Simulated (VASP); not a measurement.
# LiBe18 in VASP: a series of runs

The runs below take LiBe18 through single point, with LDA.

Program: VASP 6.6.1. These are calculated values, not measurements. Logs are shortened: lines on timing, memory, paths and dates and some standing lists are left out, and cuts for length are marked.

## 1. The cell of the first run

The cell holds a slab with vacuum, 19 atoms: a = 4.580 Å, b = 6.870 Å, c = 15.588 Å, α = 90.00°, β = 90.00°, γ = 60.00°.

## 2. Single point, LDA

File INCAR:

```
SYSTEM = LiBe18
ALGO = Normal
EDIFF = 1E-6
ENCUT = 650
GGA = CA
GGA_COMPAT = .FALSE.
ISIF = 2
ISMEAR = 0
LASPH = .TRUE.
LCHARG = .TRUE.
LELF = .TRUE.
LREAL = .FALSE.
LVHAR = .TRUE.
LWAVE = .FALSE.
NBANDS = 34
NELM = 120
NELMDL = -8
PREC = Accurate
SIGMA = 0.15
```

File KPOINTS:

```
k-points
0
G
  4 3 1
  0 0 0
```

File POSCAR:

```
LiBe18
1.0
    4.5800000000      0.0000000000      0.0000000000
    3.4350000000      5.9495950000      0.0000000000
    0.0000000000      0.0000000000     15.5884300000
Be Li
18 1
Direct
    0.0000000000      0.0000000000      0.0641500780
    0.5000000000      0.0000000000      0.0641500780
    0.0000000420      0.3333332773      0.0641500780
    0.5000000420      0.3333332773      0.0641500780
   -0.0000000420      0.6666667227      0.0641500780
    0.4999999580      0.6666667227      0.0641500780
   -0.1653042593      0.2216752569      0.1791476114
    0.3328903530      0.2226675933      0.1780760474
   -0.1683463447      0.5562274407      0.1784832725
    0.3342698376      0.5571811191      0.1782706148
   -0.1686839986      0.8922066124      0.1793517372
    0.3339532951      0.8890899297      0.1806101063
   -0.0003212095     -0.0007624048      0.2955311086
    0.4969894027      0.0027684237      0.2960412306
   -0.0007130666      0.3330302315      0.2914395484
    0.4996508866      0.3326436505      0.2908844573
   -0.0032204363      0.6692327797      0.2895017009
    0.5003285535      0.6644699345      0.2970897005
    1.1578133296      0.4643769870      0.4211307361
```

Potentials or basis: VASP PAW LDA potentials, release 64 (Be, Li_sv).

The run is started by

```console
$ cat potpaw_LDA.64/Be/POTCAR potpaw_LDA.64/Li_sv/POTCAR > POTCAR
$ mpirun -np 1 vasp_std > vasp.out
```

OUTCAR:

```text
SYSTEM = LiBe18
   EDIFF = 1E-6
   ENCUT = 650
   GGA = CA
   ISIF = 2
   ISMEAR = 0
   LASPH = .TRUE.
   LREAL = .FALSE.
   NELM = 120
   NELMDL = -8
   PREC = Accurate

 ion  position               nearest neighbor table
   1  0.000  0.000  0.064-  11 2.22   7 2.23  12 2.25   5 2.29   3 2.29   6 2.29   4 2.29   2 2.29
                             2 2.29
   2  0.500  0.000  0.064-   8 2.22  11 2.23  12 2.24   6 2.29   4 2.29   3 2.29   5 2.29   1 2.29
                             1 2.29
   3  0.000  0.333  0.064-   8 2.21   9 2.22   7 2.23   1 2.29   2 2.29   4 2.29   4 2.29   6 2.29
                             5 2.29
   4  0.500  0.333  0.064-   8 2.21  10 2.22   7 2.23   2 2.29   1 2.29   3 2.29   3 2.29   5 2.29
                             6 2.29
   5  1.000  0.667  0.064-  10 2.22   9 2.22  11 2.24   1 2.29   2 2.29   6 2.29   6 2.29   4 2.29
                             3 2.29
   6  0.500  0.667  0.064-  10 2.21   9 2.22  12 2.25   2 2.29   1 2.29   5 2.29   5 2.29   3 2.29
                             4 2.29
   7  0.835  0.222  0.179-  15 2.19  16 2.19   1 2.23   3 2.23   4 2.23  13 2.25  11 2.27   8 2.29
                            12 2.29   9 2.29   8 2.29  10 2.30
   8  0.333  0.223  0.178-  16 2.20  15 2.21   3 2.21   4 2.21   2 2.22  14 2.26  11 2.28   7 2.29
                            12 2.29   9 2.29   7 2.29  10 2.30
   9  0.832  0.556  0.178-  17 2.18  15 2.21   6 2.22   5 2.22   3 2.22  18 2.27  10 2.27  12 2.28
                             7 2.29   8 2.29  10 2.31  11 2.31
  10  0.334  0.557  0.178-  17 2.19  16 2.21   6 2.21   5 2.22   4 2.22  18 2.26   9 2.27  12 2.28
                             7 2.30   8 2.30  11 2.30   9 2.31
  11  0.831  0.892  0.179-  17 2.17   1 2.22   2 2.23  13 2.23   5 2.24  14 2.25   7 2.27   8 2.28
                            12 2.29  12 2.29  10 2.30   9 2.31
  12  0.334  0.889  0.181-  13 2.23  14 2.23   2 2.24   6 2.25   1 2.25  18 2.25  10 2.28   9 2.28
                             7 2.29  11 2.29   8 2.29  11 2.29
  13  1.000  0.999  0.296-  12 2.23  11 2.23   7 2.25  17 2.28  14 2.29  14 2.29  16 2.29  15 2.29
                            18 2.30
  14  0.497  0.003  0.296-  12 2.23  11 2.25   8 2.26  16 2.27  15 2.28  13 2.29  13 2.29  17 2.29
                            18 2.32
  15  0.999  0.333  0.291-   7 2.19   9 2.21   8 2.21  14 2.28  18 2.28  16 2.29  16 2.29  13 2.29
                            17 2.30  19 2.47
  16  0.500  0.333  0.291-   7 2.19   8 2.20  10 2.21  14 2.27  18 2.28  15 2.29  15 2.29  13 2.29
                            17 2.31  19 2.44
  17  0.997  0.669  0.290-  11 2.17   9 2.18  10 2.19  13 2.28  14 2.29  18 2.29  18 2.29  15 2.30
                            16 2.31  19 2.39
  18  0.500  0.664  0.297-  12 2.25  10 2.26   9 2.27  15 2.28  16 2.28  17 2.29  17 2.29  13 2.30
                            14 2.32
  19  0.158  0.464  0.421-  17 2.39  16 2.44  15 2.47

  LATTYP: Found a simple monoclinic cell.
 ALAT       =     4.5800000000
 B/A-ratio  =     3.4035873362
 C/A-ratio  =     1.3228757576
 COS(beta)  =    -0.1889822219

  Lattice vectors:

 A1 = (   4.5800000000,   0.0000000000,   0.0000000000)
 A2 = (   0.0000000000,   0.0000000000, -15.5884300000)
 A3 = (  -1.1450000000,   5.9495950000,   0.0000000000)

Analysis of symmetry for initial positions (statically):
=====================================================================
 Subroutine PRICEL returns:
 Original cell was already a primitive cell.

 Routine SETGRP: Setting up the symmetry group for a
 simple monoclinic supercell.

 Subroutine GETGRP returns: Found  1 space group operations
 (whereof  1 operations were pure point group operations)
 out of a pool of  4 trial point group operations.

The static configuration has the point symmetry C_1 .

Analysis of symmetry for dynamics (positions and initial velocities):
=====================================================================
 Subroutine PRICEL returns:
 Original cell was already a primitive cell.

 Routine SETGRP: Setting up the symmetry group for a
 simple monoclinic supercell.

 Subroutine GETGRP returns: Found  1 space group operations
 (whereof  1 operations were pure point group operations)
 out of a pool of  4 trial point group operations.

The dynamic configuration has the point symmetry C_1 .

 Subroutine INISYM returns: Found  1 space group operations
 (whereof  1 operations are pure point group operations),
 and found     1 'primitive' translations

----------------------------------------------------------------------------------------

                                     Primitive cell

  volume of cell :     424.7714

  direct lattice vectors                    reciprocal lattice vectors
     4.580000000  0.000000000  0.000000000     0.218340611 -0.126059001  0.000000000
     3.435000000  5.949595000  0.000000000     0.000000000  0.168078668  0.000000000
     0.000000000  0.000000000 15.588430000     0.000000000  0.000000000  0.064150142

  length of vectors
     4.580000000  6.870000412 15.588430000     0.252118016  0.168078668  0.064150142

  position of ions in fractional coordinates (direct lattice)
     0.000000000  0.000000000  0.064150078
     0.500000000  0.000000000  0.064150078
     0.000000042  0.333333277  0.064150078
     0.500000042  0.333333277  0.064150078
     0.999999958  0.666666723  0.064150078
     0.499999958  0.666666723  0.064150078
[... 11 lines left out ...]
     0.500328553  0.664469934  0.297089701
     0.157813330  0.464376987  0.421130736

  ion indices of the primitive-cell ions
   primitive index   ion index
                 1           1
                 2           2
                 3           3
                 4           4
                 5           5
                 6           6
[... 11 lines left out ...]
                18          18
                19          19

----------------------------------------------------------------------------------------

 KPOINTS: k-points

Automatic generation of k-mesh.
 Grid dimensions read from file:
 generate k-points for:    4    3    1

 Generating k-lattice:

  Cartesian coordinates                     Fractional coordinates (reciprocal lattice)
     0.054585153 -0.031514750  0.000000000     0.250000000  0.000000000  0.000000000
     0.000000000  0.056026223  0.000000000     0.000000000  0.333333333  0.000000000
     0.000000000  0.000000000  0.064150142     0.000000000  0.000000000  1.000000000

  Length of vectors
     0.063029504  0.056026223  0.064150142

  Shift w.r.t. Gamma in fractional coordinates (k-lattice)
     0.000000000  0.000000000  0.000000000

 Subroutine IBZKPT returns following result:
 ===========================================

 Found      7 irreducible k-points:

 Following reciprocal coordinates:
            Coordinates               Weight
  0.000000  0.000000  0.000000      1.000000
  0.250000  0.000000  0.000000      2.000000
  0.500000  0.000000  0.000000      1.000000
  0.000000  0.333333  0.000000      2.000000
  0.250000  0.333333  0.000000      2.000000
  0.500000  0.333333  0.000000      2.000000
 -0.250000  0.333333  0.000000      2.000000
   k-points           NKPTS =      7   k-points in BZ     NKDIM =      7   number of bands    NBANDS=     34
   number of dos      NEDOS =    301   number of ions     NIONS =     19
   total plane-waves  NPLWV = 336000
   dimension x,y,z NGX =    40 NGY =   60 NGZ =  140
   dimension x,y,z NGXF=    80 NGYF=  120 NGZF=  280
   ions per type =              18   1
   NGX,Y,Z   is equivalent  to a cutoff of  14.52, 14.52, 14.93 a.u.
   NGXF,Y,Z  is equivalent  to a cutoff of  29.04, 29.04, 29.86 a.u.
 SYSTEM =  LiBe18
   PREC   = accura    normal or accurate (medium, high low for compatibility)
   ISTART =      0    job   : 0-new  1-cont  2-samecut
   ICHARG =      2    charge: 1-file 2-atom 10-const
   ISPIN  =      1    spin polarized calculation?
   LNONCOLLINEAR =      F non collinear calculations
   LSORBIT =      F    spin-orbit coupling
   LASPH  =      T    aspherical Exc in radial PAW
   ENCUT  =  650.0 eV  47.77 Ry    6.91 a.u.   9.52 14.28 32.41*2*pi/ulx,y,z
   NELM   =    120;   NELMIN=  2; NELMDL= -8     # of ELM steps
   EDIFF  = 0.1E-05   stopping-criterion for ELM
   LREAL  =      F    real-space projection
   EDIFFG = 0.1E-04   stopping-criterion for IOM
   NSW    =      0    number of steps for IOM
   IBRION =     -1    ionic relax: 0-MD 1-quasi-New 2-CG
   NFREE  =      0    steps in history (QN), initial steepest desc. (CG)
   ISIF   =      2    stress and relaxation
   ISYM   =      2    0-nonsym 1-usesym 2-fastsym
   POTIM  = 0.5000    time-step for ionic-motion
   TEBEG  =    0.0;   TEEND  =   0.0 temperature during run
   PSTRESS=    0.0 pullay stress
   NELECT =      39.0000    total number of electrons
   NUPDOWN=      -1.0000    fix difference up-down
   EMIN   =  10.00;   EMAX   =-10.00  energy-range for DOS
   EFERMI =   0.00;   METHOD = LEGACY
   ISMEAR =     0;   SIGMA  =   0.15  broadening in eV -4-tet -1-fermi 0-gaus
   EFERMI_NEDOS =   21; number of points for ismear=-14 and -15
   IALGO  =     38    algorithm
   IMIX   =      4    mixing-type and parameters
     AMIX     =   0.40;   BMIX     =  1.00
     AMIX_MAG =   1.60;   BMIX_MAG =  1.00
  volume/ion in A,a.u.               =      22.36       150.87
  Fermi-wavevector in a.u.,A,eV,Ry     =   0.738547  1.395651  7.421314  0.545451
  Thomas-Fermi vector in A             =   1.832495
   LORBIT       =      0    0 simple, 1 ext, 2 COOP (PROOUT), +10 PAW based schemes
   GGA     = CA    functional components
   LHFCALC =     F    Hartree Fock is set to
   AEXX    =    0.0000 exact exchange contribution
   IVDW    =     0    specifies the selected vdW correction
   LEPSILON=     F    determine dielectric tensor
   LRPA    =     F    only Hartree local field effects (RPA)
 non-spin polarized calculation
 Gauss-broadening in eV      SIGMA  =   0.15
  energy-cutoff  :      650.00
  volume of cell :      424.77
 maximum number of plane-waves:     16010
 NGX is ok and might be reduce to    40
   NGX = 19   NGY = 29   NGZ = 65

 number of electron      38.9999995 magnetization

 Free energy of the ion-electron system (eV)
  ---------------------------------------------------
  ext. energy  EPLUGINS =         0.00000000
  ---------------------------------------------------
  free energy    TOTEN  =       -71.58771564 eV

  energy without entropy =      -71.52302389  energy(sigma->0) =      -71.55536976

 E-fermi :  -0.3887     XC(G=0):  -5.2217

 val. band max:       -0.4175206916   @ k =   0.2500   0.0000   0.0000
 cond. band min:      -0.3801223156   @ k =   0.5000   0.0000   0.0000
 fundamental gap:      0.0373983760
 Fermi energy:        -0.3886546457

 k-point     1 :       0.0000    0.0000    0.0000
  band No.  band energies     occupation
      1     -46.9776      2.00000
      2      -9.8707      2.00000
      3      -7.6890      2.00000
      4      -6.7877      2.00000
      5      -6.7726      2.00000
      6      -4.6620      2.00000
[... 23 lines left out ...]
     30       3.6710      0.00000
     31       3.8993      0.00000

 k-point     2 :       0.2500    0.0000    0.0000
  band No.  band energies     occupation
      1     -46.9776      2.00000
      2      -9.4331      2.00000
      3      -7.4889      2.00000
      4      -7.2434      2.00000
      5      -6.3554      2.00000
      6      -5.9834      2.00000
[... 162 lines left out ...]
 k-point     7 :      -0.2500    0.3333    0.0000
  band No.  band energies     occupation
      1     -46.9776      2.00000
      2      -8.8312      2.00000
      3      -8.6939      2.00000
      4      -6.7636      2.00000
      5      -6.6394      2.00000
      6      -6.4916      2.00000
[... 23 lines left out ...]
     30       4.0170      0.00000
     31       4.1193      0.00000
 [bands above 31 left out]

------------------------ aborting loop because EDIFF is reached ----------------------------------------

  FORCE on cell =-STRESS in cart. coord.  units (eV):
  Direction    XX          YY          ZZ          XY          YZ          ZX
  --------------------------------------------------------------------------------------
  -------------------------------------------------------------------------------------
  Total      -16.6193496    -18.4725042     -0.0293838      1.1409621     -0.0110054     -0.0040869
  in kB      -62.6858252    -69.6756609     -0.1108316      4.3035470     -0.0415109     -0.0154151
  external PRESSURE =     -44.1574393 kB  Pullay stress =       0.0000000 kB

 VOLUME and BASIS-vectors are now :
 -----------------------------------------------------------------------------
  energy-cutoff  :      650.00
  volume of cell :      424.77
      direct lattice vectors                 reciprocal lattice vectors
     4.580000000  0.000000000  0.000000000     0.218340611 -0.126059001  0.000000000
     3.435000000  5.949595000  0.000000000     0.000000000  0.168078668  0.000000000
     0.000000000  0.000000000 15.588430000     0.000000000  0.000000000  0.064150142

 POSITION                                       TOTAL-FORCE (eV/Angst)
 -----------------------------------------------------------------------------------
      0.00000      0.00000      1.00000         0.006320     -0.009520      0.059602
      2.29000      0.00000      1.00000        -0.008367     -0.043546      0.007484
      1.14500      1.98320      1.00000        -0.030384      0.005254     -0.036561
      3.43500      1.98320      1.00000         0.029297     -0.024596     -0.020515
      6.87000      3.96640      1.00000        -0.034099      0.037395     -0.061380
      4.58000      3.96640      1.00000         0.036064      0.038920      0.010242
[... 11 lines left out ...]
      4.57396      3.95333      4.63116        -0.000852     -0.006799      0.003764
      2.31792      2.76285      6.56477         0.000506     -0.000946      0.007887
 -----------------------------------------------------------------------------------
    total drift:                               -0.000037      0.000131     -0.000217

  FREE ENERGIE OF THE ION-ELECTRON SYSTEM (eV)
  ---------------------------------------------------
  free  energy   TOTEN  =       -71.5877156366 eV

  energy  without entropy=      -71.5230238929  energy(sigma->0) =      -71.55536976
```

Run time: 5 min. Hardware: 1 thread of Intel Xeon 8481C, shared host; peak memory 0.52 GiB.

What came out:

```yaml
Free_energy: -71.5877 eV
Largest_force: 0.080 eV/Å
Band_gap_on_the_k_mesh: zero (an odd number of electrons rules out a gap without spin polarisation)
```

Forces in eV/Å, atoms in the order of the input:
```
Be   0.006 -0.010  0.060
Be  -0.008 -0.044  0.007
Be  -0.030  0.005 -0.037
Be   0.029 -0.025 -0.021
Be  -0.034  0.037 -0.061
Be   0.036  0.039  0.010
Be   0.018 -0.002 -0.003
Be  -0.017  0.007 -0.015
Be  -0.014 -0.023 -0.001
Be   0.016  0.015 -0.001
Be   0.000  0.022 -0.001
Be   0.003 -0.023  0.004
Be  -0.009 -0.005  0.007
Be   0.008  0.012  0.011
Be   0.000 -0.003  0.000
Be  -0.002 -0.009  0.008
Be  -0.001  0.011  0.021
Be  -0.001 -0.007  0.004
Li   0.001 -0.001  0.008
```

Caveat: the k points lie up to 0.38 Å⁻¹ apart, too coarse for converged energies and pressures of a metal; there is no dipole correction, which matters where the two faces differ.

## 3. Single point, LDA

File INCAR:

```
PREC = Accurate ; ENCUT = 650
EDIFF = 1E-6 ; ISMEAR = 0
SIGMA = 0.15 ; LREAL = F
LASPH = T ; NELM = 120
ALGO = Normal ; ISIF = 2
LWAVE = F ; LCHARG = F
GGA = CA ; NBANDS = 34
GGA_COMPAT = F ; NELMDL = -8
```

File KPOINTS:

```
Automatic mesh
0
Gamma
  4 3 1
```

File POSCAR:

```
LiBe18
1.0
    4.5800000000      0.0000000000      0.0000000000
    3.4350000000      5.9495950000      0.0000000000
    0.0000000000      0.0000000000     15.5884300000
Be Li
18 1
Direct
    0.0000000000      0.0000000000      0.0641500780
    0.5000000000      0.0000000000      0.0641500780
    0.0000000420      0.3333332773      0.0641500780
    0.5000000420      0.3333332773      0.0641500780
   -0.0000000420      0.6666667227      0.0641500780
    0.4999999580      0.6666667227      0.0641500780
   -0.1671096470      0.2226675933      0.1780760474
    0.3346957407      0.2216752569      0.1791476114
   -0.1657301624      0.5571811191      0.1782706148
    0.3316536553      0.5562274407      0.1784832725
   -0.1660467049      0.8890899297      0.1806101063
    0.3313160014      0.8922066124      0.1793517372
   -0.0030105973      0.0027684237      0.2960412306
    0.4996787905     -0.0007624048      0.2955311086
   -0.0003491134      0.3326436505      0.2908844573
    0.4992869334      0.3330302315      0.2914395484
    0.0003285535      0.6644699345      0.2970897005
    0.4967795637      0.6692327797      0.2895017009
    0.6578133296      0.4643769870      0.4211307361
```

Potentials or basis: VASP PAW LDA potentials, release 64 (Be, Li_sv).

The run is started by

```console
$ cat potpaw_LDA.64/Be/POTCAR potpaw_LDA.64/Li_sv/POTCAR > POTCAR
$ mpirun -np 1 vasp_std > vasp.out
```

It took 5.6 min on 1 thread of Intel Xeon 8481C, shared host; peak memory 0.53 GiB.

It converged, with:

| Quantity | Value |
| --- | --- |
| Free energy | -71.5877 eV |
| Largest force | 0.080 eV/Å |
| Band gap on the k mesh | zero (an odd number of electrons rules out a gap without spin polarisation) |

Forces on the atoms (eV/Å):
```
Be  -0.008 -0.044  0.007
Be   0.006 -0.010  0.060
Be   0.029 -0.025 -0.021
Be  -0.030  0.005 -0.037
Be   0.036  0.039  0.010
Be  -0.034  0.037 -0.061
Be  -0.017  0.007 -0.015
Be   0.018 -0.002 -0.003
Be   0.016  0.015 -0.001
Be  -0.014 -0.023 -0.001
Be   0.003 -0.023  0.004
Be   0.000  0.022 -0.001
Be   0.008  0.012  0.011
Be  -0.009 -0.005  0.007
Be  -0.002 -0.009  0.008
Be   0.000 -0.003  0.000
Be  -0.001 -0.007  0.004
Be  -0.001  0.011  0.021
Li   0.001 -0.001  0.008
```

Levels at points of the mesh, in eV from the Fermi level:
```csv
k point,band 17,band 18,band 19,band 20,band 21,band 22,band 23,band 24
"(0.00, 0.00, 0.00)",-1.03,-0.95,-0.15,-0.11,1.55,1.64,1.89,2.85
"(0.50, 0.00, 0.00)",-0.57,0.01,0.05,0.14,0.17,1.01,1.20,2.21
```

Caveat: the k points lie up to 0.38 Å⁻¹ apart, too coarse for converged energies and pressures of a metal; there is no dipole correction, which matters where the two faces differ.

The gap in the log of VASP goes by the Fermi energy; the results here count the filled bands.